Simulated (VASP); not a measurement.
Level of theory: PBE GGA, VASP's PBE PAW potentials (set 64) (plane waves; VASP).

The input files of a VASP run:

### INCAR
```
# general
SYSTEM      =  Ti24O47
PREC        =  Normal
ENCUT       =  400
LREAL       =  Auto
LASPH       =  .True.
ISYM        =  0
NELECT      =  377.0

# electronic loop
EDIFF       =  1E-6
NELM        =  100
NELMIN      =  4
ALGO        =  Fast
LMAXMIX     =  4

# smearing
ISMEAR      =  0
SIGMA       =  0.05

# functional
GGA         =  PE

# spin
ISPIN       =  2
NUPDOWN     =  1

# output
LWAVE       =  .True.
LCHARG      =  .False.
LORBIT      =  11

# other
LHYPERFINE  =  .True.
```

File POSCAR:
```
Ti24O47
1
    9.3140107706     0.0000000000     0.0000000000
    0.0000000000     9.3140107706     0.0000000000
    0.0000000000     0.0000000000     8.9087617587
Ti O
24 47
Direct
  0.2542116544   0.2445702490   0.9943067052
  0.9919906440   0.0069655231   0.1634435747
  0.2538763256   0.2474377668   0.3276515161
  0.9930616790   0.0080771305   0.5050218223
  0.2564832828   0.2467017777   0.6606720254
  0.0081193606   0.9931387598   0.8339338557
  0.2466130787   0.7490616143   0.0015306304
  0.0010813643   0.4954296653   0.1617308657
  0.2279005421   0.7729588652   0.3334410528
  0.9986111027   0.4940819300   0.4941267159
  0.2465125222   0.7481731103   0.6635711101
  0.0015901987   0.4932013849   0.8276799535
  0.7538809990   0.2431132860   0.9959643653
  0.5012446253   0.9954189692   0.1613743566
  0.7487431821   0.2500307416   0.3306215633
  0.5011388857   0.9963636783   0.4937750569
  0.7531964014   0.2417069902   0.6666654410
  0.4998574480   0.9914374538   0.8274408637
  0.7551924537   0.7455664484   0.9943586674
  0.5159162549   0.4845034791   0.1490328074
  0.7536120755   0.7467006180   0.3283749669
  0.5174066094   0.4844401690   0.5206833681
  0.7552547759   0.7455935944   0.6617367608
  0.4872947680   0.5121771979   0.8346603480
  0.3480386955   0.3547355159   0.1711054809
  0.1508970310   0.1546198222   0.1680040190
  0.4003658201   0.0981516951   0.0036385407
  0.0968101211   0.4033223887   0.0015499698
  0.3478677382   0.3548003392   0.4999029074
  0.1511073481   0.1546168901   0.5024571557
  0.3993589533   0.0981730138   0.3363695012
  0.0943659857   0.4014033692   0.3345908582
  0.3472663482   0.3504303377   0.8355113135
  0.1516606351   0.1530649640   0.8345097497
  0.4010484444   0.0983324216   0.6690048850
  0.0971813215   0.4035161313   0.6670408928
  0.3524964170   0.8423760701   0.1737565744
  0.1593109548   0.6496202521   0.1738515995
  0.4036387540   0.5972275661   0.0083043273
  0.0997640033   0.9010271057   0.0057318703
  0.3520145370   0.8419724994   0.4967030395
  0.1596616243   0.6496914291   0.4958982026
  0.0911349964   0.9101897541   0.3348461358
  0.3503773705   0.8446848737   0.8354860940
  0.1563237266   0.6509439748   0.8352827852
  0.4036813223   0.5970066084   0.6617305984
  0.0998750606   0.9006159307   0.6640644333
  0.8439961808   0.3525090669   0.1686309503
  0.6489328949   0.1576905907   0.1682155761
  0.9016265886   0.0993560214   0.9979628767
  0.6005917011   0.4004938684   0.9915090242
  0.8437519528   0.3522409013   0.5025727789
  0.6488274386   0.1576918268   0.5019317676
  0.8973461908   0.1033797514   0.3349084700
  0.5888853576   0.4123283315   0.3349360529
  0.8485089922   0.3490073457   0.8352080450
  0.6522583912   0.1527307533   0.8351442252
  0.9016823168   0.0989840331   0.6719051300
  0.6008950800   0.4004962686   0.6792822273
  0.8464023802   0.8501221921   0.1680539789
  0.6461573349   0.6531592306   0.1711409810
  0.9033024094   0.6010210408   0.0036547668
  0.5982601334   0.9045838649   0.0014827655
  0.8464820776   0.8499345527   0.5021855005
  0.6464417938   0.6537355825   0.4997881871
  0.9032792447   0.6020968719   0.3362461843
  0.6005313761   0.9074835809   0.3345233361
  0.8475628142   0.8490911723   0.8348558494
  0.6506411144   0.6537636615   0.8351876204
  0.9034311971   0.6006248811   0.6689853927
  0.5980615958   0.9043772537   0.6669859854
```

**KPOINTS**
```
Automatic mesh
0
Gamma
1 1 1
0 0 0
```

POTCAR, in this order: Ti O (PBE.64 set). Program: vasp_gam. Read from the step before: WAVECAR. The INCAR's line for the spin-polarised start is left out here.

What VASP printed:

### OUTCAR
```
 ion  position               nearest neighbor table
   1  0.254  0.245  0.994-  34 1.91  27 1.93  33 1.93  26 2.01  25 2.07  28 2.08   3 2.97   5 2.97
 Subroutine IBZKPT returns following result:
 Found      1 irreducible k-points:

 Following reciprocal coordinates:
            Coordinates               Weight
  0.000000  0.000000  0.000000      1.000000
   k-points           NKPTS =      1   k-points in BZ     NKDIM =      1   number of bands    NBANDS=    228
   number of dos      NEDOS =    301   number of ions     NIONS =     71
   total plane-waves  NPLWV = 110592
   dimension x,y,z NGX =    48 NGY =   48 NGZ =   48
   dimension x,y,z NGXF=    96 NGYF=   96 NGZF=   96
   ions per type =              24  47
   PREC   = normal    normal or accurate (medium, high low for compatibility)
   ISTART =      1    job   : 0-new  1-cont  2-samecut
   ICHARG =      0    charge: 1-file 2-atom 10-const
   ISPIN  =      2    spin polarized calculation?
   LNONCOLLINEAR =      F non collinear calculations
   LSORBIT =      F    spin-orbit coupling
   INIWAV =      1    electr: 0-lowe 1-rand  2-diag
   ENCUT  =  400.0 eV  29.40 Ry    5.42 a.u.  15.19 15.19 14.53*2*pi/ulx,y,z
   NELM   =    100;   NELMIN=  4; NELMDL=  0     # of ELM steps
   EDIFF  = 0.1E-05   stopping-criterion for ELM
   LREAL  =      T    real-space projection
   NLSPLINE    = F    spline interpolate recip. space projectors
   LMAXMIX     =    4 max onsite mixed and CHGCAR
   VOSKOWN=      0    Vosko Wilk Nusair interpolation
   EDIFFG = 0.1E-04   stopping-criterion for IOM
   NSW    =      0    number of steps for IOM
   NBLOCK =      1;   KBLOCK =      1    inner block; outer block
   IBRION =     -1    ionic relax: 0-MD 1-quasi-New 2-CG
   NFREE  =      0    steps in history (QN), initial steepest desc. (CG)
   ISIF   =      2    stress and relaxation
   ISYM   =      0    0-nonsym 1-usesym 2-fastsym
   TEIN   =    0.0    initial temperature
   TEBEG  =    0.0;   TEEND  =   0.0 temperature during run
   SMASS  =  -3.00    Nose mass-parameter (am)
   PSTRESS=    0.0 pullay stress
   NELECT =     377.0000    total number of electrons
   EFERMI =   0.00;   METHOD = LEGACY
   ISMEAR =     0;   SIGMA  =   0.05  broadening in eV -4-tet -1-fermi 0-gaus
   IALGO  =     68    algorithm
   LDIAG  =      T    sub-space diagonalisation (order eigenvalues)
   IMIX   =      4    mixing-type and parameters
     AMIX     =   0.40;   BMIX     =  1.00
     AMIX_MAG =   1.60;   BMIX_MAG =  1.00
     AMIN     =   0.10
   GGA     = PE    functional components
   VOSKOWN =     0    Vosko Wilk Nusair interpolation
   LHFCALC =     F    Hartree Fock is set to
   LHFONE  =     F    Hartree Fock one center treatment
   AEXX    =    0.0000 exact exchange contribution
   IVDW    =     0    specifies the selected vdW correction
   LEPSILON=     F    determine dielectric tensor
   LRPA    =     F    only Hartree local field effects (RPA)
  energy-cutoff  :      400.00
  volume of cell :      772.84
      direct lattice vectors                 reciprocal lattice vectors
     9.314010771  0.000000000  0.000000000     0.107365132  0.000000000  0.000000000
     0.000000000  9.314010771  0.000000000     0.000000000  0.107365132  0.000000000
     0.000000000  0.000000000  8.908761759     0.000000000  0.000000000  0.112249045
 k-point     1 :   0.0000 0.0000 0.0000  plane waves:    6997
 maximum number of plane-waves:      6997
```

**OSZICAR**
```
       N       E                     dE             d eps       ncg     rms          rms(c)
DAV:   1    -0.628363341174E+03   -0.62836E+03   -0.97833E-05  1224   0.349E-02    0.394E-02
RMM:   2    -0.628363354701E+03   -0.13527E-04   -0.38082E-04  1096   0.429E-02    0.805E-02
RMM:   3    -0.628363320903E+03    0.33797E-04   -0.87006E-05   989   0.287E-02    0.153E-02
RMM:   4    -0.628363318065E+03    0.28386E-05   -0.16412E-05  1005   0.804E-03    0.453E-03
RMM:   5    -0.628363318244E+03   -0.17960E-06   -0.34735E-06   799   0.348E-03
   1 F= -.62836332E+03 E0= -.62835736E+03  d E =-.119140E-01  mag=     1.0000
```

File OUTCAR:
```
------------------------ aborting loop because EDIFF is reached ----------------------------------------
  FORCE on cell =-STRESS in cart. coord.  units (eV):
  Direction    XX          YY          ZZ          XY          YZ          ZX
  --------------------------------------------------------------------------------------
  Total      -29.3749592    -29.3057317    -20.2582889    -11.6976914      0.8621305     -0.3586216
  in kB      -60.8971598    -60.7536444    -41.9974117    -24.2504569      1.7872807     -0.7434576
  external PRESSURE =     -54.5494053 kB  Pullay stress =       0.0000000 kB
  volume of cell :      772.84
      direct lattice vectors                 reciprocal lattice vectors
     9.314010771  0.000000000  0.000000000     0.107365132  0.000000000  0.000000000
     0.000000000  9.314010771  0.000000000     0.000000000  0.107365132  0.000000000
     0.000000000  0.000000000  8.908761759     0.000000000  0.000000000  0.112249045
 POSITION                                       TOTAL-FORCE (eV/Angst)
 -----------------------------------------------------------------------------------
      2.36773      2.27793      8.85804        -0.012135      0.027002      0.010716
      9.23941      0.06488      1.45608        -0.001640      0.016274     -0.013070
      2.36461      2.30464      2.91897         0.004605      0.022181     -0.014627
      9.24939      0.07523      4.49912        -0.006609      0.020700     -0.016530
      2.38889      2.29778      5.88577        -0.011578      0.027331     -0.016669
      0.07562      9.25011      7.42932         0.017157     -0.022763      0.025768
      2.29696      6.97677      0.01364         0.009929      0.004628      0.008121
      0.01007      4.61444      1.44082        -0.038213      0.009951     -0.031801
      2.12267      7.19935      2.97055        -0.033828      0.007794     -0.025462
      9.30107      4.60188      4.40206        -0.029667      0.009769      0.018836
      2.29602      6.96849      5.91160        -0.005879     -0.004979      0.000268
      0.01481      4.59368      7.37360        -0.035846      0.024393      0.005606
      7.02166      2.26436      8.87281         0.007548     -0.010428      0.001864
      4.66860      9.27134      1.43765        -0.011157     -0.000354     -0.032705
      6.97380      2.32879      2.94543         0.019531     -0.020787     -0.007108
      4.66761      9.28014      4.39892        -0.003857      0.012975      0.007707
      7.01528      2.25126      5.93916         0.017196     -0.016323     -0.006133
      4.65568      9.23426      7.37147        -0.043687     -0.004008      0.015376
      7.03387      6.94421      8.85850        -0.023261      0.012274     -0.023894
      4.80525      4.51267      1.32770         0.011889      0.010016     -0.029726
      7.01915      6.95478      2.92541        -0.018791     -0.000141     -0.007574
      4.81913      4.51208      4.63864         0.012815     -0.009405      0.022534
      7.03445      6.94447      5.89526        -0.022281      0.009634     -0.003104
      4.53867      4.77042      7.43579         0.031174      0.012908      0.020089
      3.24164      3.30401      1.52434         0.006786     -0.006539      0.017708
      1.40546      1.44013      1.49671        -0.014727      0.007718     -0.005199
      3.72901      0.91419      0.03241         0.011977     -0.009150     -0.004010
      0.90169      3.75655      0.01381         0.015930     -0.001226      0.013039
      3.24004      3.30461      4.45352         0.021834      0.006368     -0.004485
      1.40742      1.44010      4.47627        -0.012940      0.000681      0.006353
      3.71963      0.91438      2.99664         0.005135     -0.000704     -0.002365
      0.87893      3.73868      2.98079         0.019801     -0.009906      0.007824
      3.23444      3.26391      7.44337        -0.026542      0.000799     -0.004905
      1.41257      1.42565      7.43445         0.026934      0.016344     -0.000763
      3.73537      0.91587      5.96001        -0.004799     -0.002170     -0.005203
      0.90515      3.75835      5.94251         0.016634     -0.005214      0.000628
      3.28316      7.84590      1.54796        -0.011911     -0.012842      0.008151
      1.48382      6.05057      1.54880         0.011955      0.007582      0.008459
      3.75950      5.56258      0.07398         0.003572     -0.003262     -0.005200
      0.92920      8.39218      0.05106        -0.001857     -0.009287      0.001874
      3.27867      7.84214      4.42501         0.012115      0.007525      0.000202
      1.48709      6.05123      4.41784        -0.004385     -0.005115     -0.005676
      0.84883      8.47752      2.98306         0.024727     -0.025760      0.001452
      3.26342      7.86740      7.44315        -0.002102     -0.015960      0.005797
      1.45600      6.06290      7.44134         0.008927     -0.008850     -0.004870
      3.75989      5.56053      5.89520         0.012645     -0.005259     -0.018819
      0.93024      8.38835      5.91599         0.001276     -0.007191     -0.000459
      7.86099      3.28327      1.50229         0.014276      0.014026      0.000648
      6.04417      1.46873      1.49859        -0.011624     -0.010002     -0.007217
      8.39776      0.92540      8.89061         0.017626     -0.022435      0.019589
      5.59392      3.73020      8.83312         0.015073     -0.009142     -0.025469
      7.85871      3.28078      4.47730         0.001677      0.002716      0.016117
      6.04319      1.46874      4.47159        -0.006038     -0.005109      0.010077
      8.35789      0.96288      2.98362        -0.007614      0.007828      0.008737
      5.48488      3.84043      2.98387         0.016640     -0.013051      0.031197
      7.90302      3.25066      7.44067        -0.010460     -0.024694      0.002385
      6.07514      1.42254      7.44010        -0.002111     -0.001363     -0.015373
      8.39828      0.92194      5.98584        -0.009349      0.000953     -0.007136
      5.59674      3.73023      6.05156         0.013495     -0.010301      0.012081
      7.88340      7.91805      1.49715         0.003610      0.024318     -0.006978
      6.01832      6.08353      1.52465         0.001733     -0.007659      0.022026
      8.41337      5.59792      0.03256         0.016689     -0.004854      0.000684
      5.57220      8.42530      0.01321        -0.008682      0.013449      0.017297
      7.88414      7.91630      4.47385         0.017481      0.027242      0.001701
      6.02097      6.08890      4.45249        -0.020672     -0.036212      0.008556
      8.41315      5.60794      2.99554         0.017116     -0.016225      0.000534
      5.59336      8.45231      2.98019        -0.011473      0.001116      0.011945
      7.89421      7.90844      7.43753         0.016758      0.002905     -0.010305
      6.06008      6.08916      7.44049        -0.023386      0.006978      0.002230
      8.41457      5.59423      5.95983         0.005976      0.006144     -0.007199
      5.57035      8.42338      5.94202        -0.001139     -0.003850     -0.004143
 -----------------------------------------------------------------------------------
    total drift:                               -0.003849      0.025983      0.007443
  FREE ENERGIE OF THE ION-ELECTRON SYSTEM (eV)
  ---------------------------------------------------
  free  energy   TOTEN  =      -628.3633182442 eV

  energy  without entropy=     -628.3514042528  energy(sigma->0) =     -628.35736125

 total charge

# of ion       s       p       d       tot
------------------------------------------
    1        0.531   1.021   2.531   4.083
    2        0.530   1.013   2.549   4.092
    3        0.533   1.028   2.531   4.091
    4        0.529   1.011   2.546   4.085
    5        0.530   1.021   2.524   4.075
    6        0.519   0.986   2.537   4.042
    7        0.527   1.021   2.509   4.057
    8        0.534   1.033   2.534   4.101
    9        0.570   1.019   2.737   4.327
   10        0.535   1.034   2.540   4.109
   11        0.527   1.020   2.510   4.058
   12        0.534   1.032   2.539   4.105
   13        0.543   1.050   2.572   4.165
...
```
(Selected blocks of OUTCAR.)

This is a single-point run with ions and cell held fixed (NSW = 0); forces of up to 0.05 eV/Å remain. At this cut-off the stress carries a Pulay error, which pulls relaxed volumes low. The cell is charged, with a uniform compensating background.  The supercell is sampled at Γ alone, which is coarse: total energies, pressure and levels can be off, energies of defects by several tenths of an eV. The run has a spin-polarised start.

The cell is a supercell of rutile TiO2 with one oxygen vacancy, charge +1.
